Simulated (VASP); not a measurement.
OSZICAR of a VASP run on GeSe (space group Pnma):

File OSZICAR:
```
       N       E                     dE             d eps       ncg     rms          rms(c)
DAV:   1    -0.335073925500E+04   -0.33507E+04   -0.29680E+04   128   0.273E+03
DAV:   2    -0.402725564413E+04   -0.67652E+03   -0.65292E+03   104   0.772E+02
DAV:   3    -0.414463985691E+04   -0.11738E+03   -0.11199E+03   120   0.174E+02
DAV:   4    -0.415027898444E+04   -0.56391E+01   -0.56179E+01   112   0.455E+01
DAV:   5    -0.370189017698E+02    0.41133E+04   -0.22958E+01   104   0.398E+01    0.107E+01
DAV:   6    -0.351510772130E+02    0.18678E+01   -0.52495E+00   120   0.102E+01    0.702E+00
DAV:   7    -0.354545847191E+02   -0.30351E+00   -0.20545E+00   120   0.440E+00    0.489E+00
DAV:   8    -0.354709093189E+02   -0.16325E-01   -0.10543E-01   104   0.220E+00    0.301E+00
DAV:   9    -0.354458477484E+02    0.25062E-01   -0.59974E-02   136   0.127E+00    0.163E+00
DAV:  10    -0.354536949991E+02   -0.78473E-02   -0.30328E-02   112   0.586E-01    0.816E-01
DAV:  11    -0.354564341168E+02   -0.27391E-02   -0.20758E-03   112   0.273E-01    0.451E-01
DAV:  12    -0.354571795768E+02   -0.74546E-03   -0.12296E-03   112   0.187E-01    0.266E-01
DAV:  13    -0.354578407434E+02   -0.66117E-03   -0.71399E-04   120   0.123E-01    0.159E-01
DAV:  14    -0.354581662703E+02   -0.32553E-03   -0.98462E-05   112   0.757E-02    0.962E-02
DAV:  15    -0.354583071291E+02   -0.14086E-03   -0.41075E-05   104   0.583E-02    0.562E-02
DAV:  16    -0.354583781923E+02   -0.71063E-04   -0.25819E-05    96   0.465E-02    0.324E-02
DAV:  17    -0.354584123582E+02   -0.34166E-04   -0.84910E-06    80   0.259E-02    0.194E-02
DAV:  18    -0.354584281078E+02   -0.15750E-04   -0.38770E-06    88   0.198E-02    0.121E-02
DAV:  19    -0.354584355518E+02   -0.74440E-05   -0.20710E-06    64   0.168E-02    0.779E-03
DAV:  20    -0.354584390914E+02   -0.35396E-05   -0.10771E-06    64   0.119E-02    0.505E-03
DAV:  21    -0.354584407558E+02   -0.16644E-05   -0.55583E-07    56   0.111E-02    0.328E-03
DAV:  22    -0.354584415391E+02   -0.78328E-06   -0.29391E-07    56   0.833E-03
   1 F= -.35458442E+02 E0= -.35458442E+02  d E =-.476163E-21
```

Which electronic solver shows in the log?

It is blocked Davidson (ALGO = Normal, or the opening steps of other solvers). The INCAR had ALGO = Normal.

Can the final energy be trusted as converged?

The run converged. It stopped with EDIFF = 1E-6, NELM = 100 (HSE06 screened hybrid, plane waves, VASP's PBE PAW potentials (set 64)).

The structure comes from a computed database's GeSe entry; how it stands against other phases isn't given here. The cell was not relaxed at this level. The k-mesh is coarse (spacing up to 1.64 per Å, 2π included), so the numbers may not be converged in it. The run is one of a series of settings (KPOINTS 1×1×1 Γ-centred mesh against the base run), some of them coarse on purpose.
